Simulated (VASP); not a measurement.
# MoWSeS3 (an interface model) in VASP: single point with PBEsol+D3(BJ)

Aim: the single point of MoWSeS3 (an interface model) with PBEsol+D3(BJ).

All numbers are computed with VASP 6.6.1; they aren't measurements. Logs are shortened: lines on timing, memory, paths and dates and some standing lists are left out, and cuts for length are marked.

## 1. The crystal as given

The cell holds a interface, 6 atoms: a = 3.150 Å, b = 3.150 Å, c = 24.540 Å, α = 90.00°, β = 90.00°, γ = 120.00°.

The cell was built by a generator and needn't be a form met in nature.

## 2. Single point, PBEsol+D3(BJ)

Contents of INCAR:

```
SYSTEM = MoWSeS3
ALGO = Fast
DIPOL = 0.5 0.5 0.499
EDIFF = 1E-6
ENCUT = 520
GGA = PS
IDIPOL = 3
ISIF = 2
ISMEAR = 0
IVDW = 12
LASPH = .True.
LCHARG = .False.
LDIPOL = .True.
LREAL = .False.
LWAVE = .False.
NBANDS = 35
NELM = 100
PREC = Accurate
SIGMA = 0.04
```

Contents of KPOINTS:

```
k-points
0
Gamma
  12 12 1
  0 0 0
```

Contents of POSCAR:

```
MoWSeS3
1.0
    3.1496203250      0.0000000000      0.0000000000
   -1.5748101625      2.7276512137      0.0000000000
    0.0000000000      0.0000000000     24.5400000000
S W Mo Se
3 1 1 1
Direct
    0.6666666667      0.3333333333      0.3023210487
    0.6666666667      0.3333333333      0.4295730822
    0.6666666667      0.3333333333      0.5668357586
    0.3333333333      0.6666666667      0.3660020432
    0.3333333333      0.6666666667      0.6294553502
    0.6666666667      0.3333333333      0.6992927498
```

Potentials or basis: VASP PAW PBE potentials, release 64 (S, W_sv, Mo_sv, Se).

Launch:

```sh
$ cat potpaw_PBE.64/S/POTCAR potpaw_PBE.64/W_sv/POTCAR potpaw_PBE.64/Mo_sv/POTCAR potpaw_PBE.64/Se/POTCAR > POTCAR
$ mpirun -np 1 vasp_std > vasp.out
```

OUTCAR:

```text
SYSTEM = MoWSeS3
   EDIFF = 1E-6
   ENCUT = 520
   GGA = PS
   ISIF = 2
   ISMEAR = 0
   IVDW = 12
   LASPH = .True.
   LREAL = .False.
   NELM = 100
   PREC = Accurate
 IVDW          = 12

 ion  position               nearest neighbor table
   1  0.667  0.333  0.302-   4 2.40   4 2.40   4 2.40
   2  0.667  0.333  0.430-   4 2.40   4 2.40   4 2.40
   3  0.667  0.333  0.567-   5 2.38   5 2.38   5 2.38
   4  0.333  0.667  0.366-   2 2.40   2 2.40   2 2.40   1 2.40   1 2.40   1 2.40
   5  0.333  0.667  0.629-   3 2.38   3 2.38   3 2.38   6 2.50   6 2.50   6 2.50
   6  0.667  0.333  0.699-   5 2.50   5 2.50   5 2.50

  LATTYP: Found a hexagonal cell.
 ALAT       =     3.1496203250
 C/A-ratio  =     7.7914153034

  Lattice vectors:

 A1 = (   3.1496203250,   0.0000000000,   0.0000000000)
 A2 = (  -1.5748101625,   2.7276512137,   0.0000000000)
 A3 = (   0.0000000000,   0.0000000000,  24.5400000000)

Analysis of symmetry for initial positions (statically):
=====================================================================
 Subroutine PRICEL returns:
 Original cell was already a primitive cell.

 Routine SETGRP: Setting up the symmetry group for a
 hexagonal supercell.

 Subroutine GETGRP returns: Found  6 space group operations
 (whereof  6 operations were pure point group operations)
 out of a pool of 24 trial point group operations.

The static configuration has the point symmetry C_3v.

Analysis of symmetry for dynamics (positions and initial velocities):
=====================================================================
 Subroutine PRICEL returns:
 Original cell was already a primitive cell.

 Routine SETGRP: Setting up the symmetry group for a
 hexagonal supercell.

 Subroutine GETGRP returns: Found  6 space group operations
 (whereof  6 operations were pure point group operations)
 out of a pool of 24 trial point group operations.

The dynamic configuration has the point symmetry C_3v.

 Subroutine INISYM returns: Found  6 space group operations
 (whereof  6 operations are pure point group operations),
 and found     1 'primitive' translations

----------------------------------------------------------------------------------------

                                     Primitive cell

  volume of cell :     210.8248

  direct lattice vectors                    reciprocal lattice vectors
     3.149620325  0.000000000  0.000000000     0.317498586  0.183307894  0.000000000
    -1.574810162  2.727651214  0.000000000     0.000000000  0.366615788  0.000000000
[... 100 lines left out ...]
   EMIN   =  10.00;   EMAX   =-10.00  energy-range for DOS
   EFERMI =   0.00;   METHOD = LEGACY
   ISMEAR =     0;   SIGMA  =   0.04  broadening in eV -4-tet -1-fermi 0-gaus
   EFERMI_NEDOS =   21; number of points for ismear=-14 and -15
   IALGO  =     68    algorithm
   IMIX   =      4    mixing-type and parameters
     AMIX     =   0.40;   BMIX     =  1.00
     AMIX_MAG =   1.60;   BMIX_MAG =  1.00
  volume/ion in A,a.u.               =      35.14       237.12
  Fermi-wavevector in a.u.,A,eV,Ry     =   1.026681  1.940145 14.341538  1.054073
  Thomas-Fermi vector in A             =   2.160586
   LORBIT       =      0    0 simple, 1 ext, 2 COOP (PROOUT), +10 PAW based schemes
   GGA     = PS    functional components
   LHFCALC =     F    Hartree Fock is set to
   AEXX    =    0.0000 exact exchange contribution
   IVDW    =    12    specifies the selected vdW correction
   LEPSILON=     F    determine dielectric tensor
   LRPA    =     F    only Hartree local field effects (RPA)
 non-spin polarized calculation
 RMM-DIIS sequential band-by-band and
 Gauss-broadening in eV      SIGMA  =   0.04
  energy-cutoff  :      520.00
  volume of cell :      210.82
 maximum number of plane-waves:      5700
 NGX is ok and might be reduce to    24
   NGX = 11   NGY = 11   NGZ = 91

 dipolmoment           0.000000      0.000000      0.000033 electrons x Angstroem

 number of electron      51.9999997 magnetization

 dipolmoment           0.000000      0.000000     -0.032032 electrons x Angstroem

 Free energy of the ion-electron system (eV)
  ---------------------------------------------------
  ext. energy  EPLUGINS =         0.00000000
  ---------------------------------------------------
  free energy    TOTEN  =       -47.66670287 eV

  energy without entropy =      -47.66670287  energy(sigma->0) =      -47.66670287

 E-fermi :   1.5159     XC(G=0):  -6.1066

 val. band max:        1.1259935121   @ k =   0.0000   0.0000   0.0000
 cond. band min:       2.3283032225   @ k =   0.1667   0.1667   0.0000
 fundamental gap:      1.2023097105
 Fermi energy:         1.5158624788

 k-point     1 :       0.0000    0.0000    0.0000
  band No.  band energies     occupation
      1     -73.0136      2.00000
      2     -59.9345      2.00000
      3     -37.2932      2.00000
      4     -37.1013      2.00000
      5     -37.1013      2.00000
      6     -34.1923      2.00000
[... 711 lines left out ...]
     34       6.7509      0.00000
     35       7.2192      0.00000

------------------------ aborting loop because EDIFF is reached ----------------------------------------

 vacuum level on the upper side and lower side of the slab       (xc-potential included)        -0.338         0.220

 Edisp (eV)   -1.90166

 E8    (eV) :    -1.2487

  FORCE on cell =-STRESS in cart. coord.  units (eV):
  Direction    XX          YY          ZZ          XY          YZ          ZX
  --------------------------------------------------------------------------------------
  -------------------------------------------------------------------------------------
  Total      -0.17356    -0.17356     0.09942    -0.00000    -0.00000     0.00000
  in kB      -1.31901    -1.31901     0.75557    -0.00000    -0.00000     0.00000
  external pressure =       -0.63 kB  Pullay stress =        0.00 kB

 VOLUME and BASIS-vectors are now :
 -----------------------------------------------------------------------------
  energy-cutoff  :      520.00
  volume of cell :      210.82
      direct lattice vectors                 reciprocal lattice vectors
     3.149620325  0.000000000  0.000000000     0.317498586  0.183307894  0.000000000
    -1.574810162  2.727651214  0.000000000     0.000000000  0.366615788  0.000000000
     0.000000000  0.000000000 24.540000000     0.000000000  0.000000000  0.040749796

 POSITION                                       TOTAL-FORCE (eV/Angst)
 -----------------------------------------------------------------------------------
      1.57481      0.90922      7.41896         0.000000     -0.000000     -0.022138
      1.57481      0.90922     10.54172         0.000000     -0.000000      0.020344
      1.57481      0.90922     13.91015         0.000000      0.000000     -0.003425
     -0.00000      1.81843      8.98169        -0.000000     -0.000000      0.000398
     -0.00000      1.81843     15.44683        -0.000000      0.000000     -0.044631
      1.57481      0.90922     17.16064         0.000000      0.000000      0.049452
 -----------------------------------------------------------------------------------
    total drift:                                0.000000     -0.000000     -0.000371

  FREE ENERGIE OF THE ION-ELECTRON SYSTEM (eV)
  ---------------------------------------------------
  free  energy   TOTEN  =       -49.5683609005 eV

  energy  without entropy=      -49.5683609005  energy(sigma->0) =      -49.56836090

 vacuum level on the upper side and lower side of the slab         5.928         6.603
```

OSZICAR:

```text
N       E                     dE             d eps       ncg     rms          rms(c)
DAV:   1     0.471982527892E+03    0.47198E+03   -0.27615E+04  1514   0.130E+03
DAV:   2    -0.185299458100E+02   -0.49051E+03   -0.47598E+03  1662   0.340E+02
DAV:   3    -0.492669587324E+02   -0.30737E+02   -0.30260E+02  1654   0.816E+01
[... 16 lines left out ...]
RMM:  20    -0.476666805639E+02   -0.98960E-05   -0.64242E-07  1103   0.327E-03    0.239E-03
RMM:  21    -0.476666987598E+02   -0.18196E-04   -0.14980E-06  1176   0.309E-03    0.894E-04
RMM:  22    -0.476667004412E+02   -0.16814E-05   -0.14663E-07   755   0.133E-03    0.459E-04
RMM:  23    -0.476667026680E+02   -0.22268E-05   -0.20432E-07   674   0.130E-03    0.262E-04
RMM:  24    -0.476667028693E+02   -0.20127E-06   -0.26121E-08   462   0.984E-04
   1 F= -.49568361E+02 E0= -.49568361E+02  d E =-.866445E-45
```

stdout:

```text
POSCAR found type information on POSCAR S W MoSe
 POSCAR found :  4 types and       6 ions
 scaLAPACK will be used
 -----------------------------------------------------------------------------
|                                                                             |
|                                                                             |
|     You enforced a specific xc type in the INCAR file but a different       |
|     I HOPE YOU KNOW WHAT YOU ARE DOING!                                     |
|                                                                             |
 -----------------------------------------------------------------------------

 LDA part: xc-table for (Slater+PW92), standard interpolation
 POSCAR, INCAR and KPOINTS ok, starting setup
 FFT: planning ... GRIDC
 FFT: planning ... GRID_SOFT
 FFT: planning ... GRID
 WAVECAR not read
 entering main loop
```

It took 6.1 min on 1 thread of AMD EPYC 7R43 (Zen 3), shared host; peak memory 0.4 GiB.

Results:

```yaml
Free_energy: -49.5684 eV
Largest_force: 0.049 eV/Å
Band_gap_on_the_k_mesh: 1.20 eV, indirect (least direct gap 1.69 eV)
Dispersion_energy_per_atom: -0.317 eV
```

Forces in eV/Å, atoms in the order of the input:
```
S    0.000  0.000 -0.022
S    0.000  0.000  0.020
S    0.000  0.000 -0.003
W    0.000  0.000  0.000
Mo   0.000  0.000 -0.045
Se   0.000  0.000  0.049
```

Caveat: the PAW data sets were made with another functional, which shifts forces and pressure a little; spin-orbit coupling is left out, which moves the levels of the heavy elements.
